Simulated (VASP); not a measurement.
Level of theory: RPBE GGA, VASP's PBE PAW potentials (set 64) (plane waves; VASP).

VASP ran on this input.

### INCAR
```
SYSTEM = BN
PREC = Accurate
ENCUT = 520
EDIFF = 1E-6
NELM = 100
ALGO = Normal
LREAL = .FALSE.
LASPH = .TRUE.
ISMEAR = 0
SIGMA = 0.05
GGA = RP
LWAVE = .FALSE.
LCHARG = .FALSE.
IBRION = 2
ISIF = 3
NSW = 60
EDIFFG = -0.02
```

File POSCAR:
```
BN
1.0
  1.2842585194  -2.2244012307   0.0000000000
  1.2842585194   2.2244012307   0.0000000000
  0.0000000000   0.0000000000   4.2467478941
B N
2 2
Cart
  1.2842585194  -0.7414685598   2.1244931065
  1.2842585194   0.7414685598   0.0011191595
  1.2842585194  -0.7414685598   3.7147852479
  1.2842585194   0.7414685598   1.5914113008
```

KPOINTS:
```
Automatic mesh
0
Gamma
9 9 5
0 0 0
```

POTCAR, in this order: B N (PBE.64 set). Program: vasp_std.

Question: Predict the energy per atom (σ→0) and band gap (on the k-mesh).

Answer: 
```
Quantity                          Result
------------------------  --------------
energy per atom (σ→0)     -8.297 eV/atom
band gap (on the k-mesh)         5.31 eV
```

OSZICAR:
```
...
DAV:   3    -0.331868666542E+02    0.14891E-05   -0.25829E-06  1004   0.177E-02    0.464E-03
DAV:   4    -0.331868666330E+02    0.21201E-07   -0.10644E-06   644   0.104E-02
   2 F= -.33186867E+02 E0= -.33186867E+02  d E =0.507599E-05
       N       E                     dE             d eps       ncg     rms          rms(c)
DAV:   1    -0.331868897179E+02   -0.23064E-04   -0.26659E-03   956   0.494E-01    0.973E-03
DAV:   2    -0.331868925957E+02   -0.28777E-05   -0.37593E-05  1096   0.593E-02    0.612E-03
DAV:   3    -0.331868920017E+02    0.59396E-06   -0.67541E-07   716   0.961E-03
   3 F= -.33186892E+02 E0= -.33186892E+02  d E =-.202927E-04
```

The compound is BN in the wurtzite structure, a metastable high-pressure form. This run relaxes it. Symmetry was kept, so distortions that lower it aren't found. The start is the result of an earlier pass.
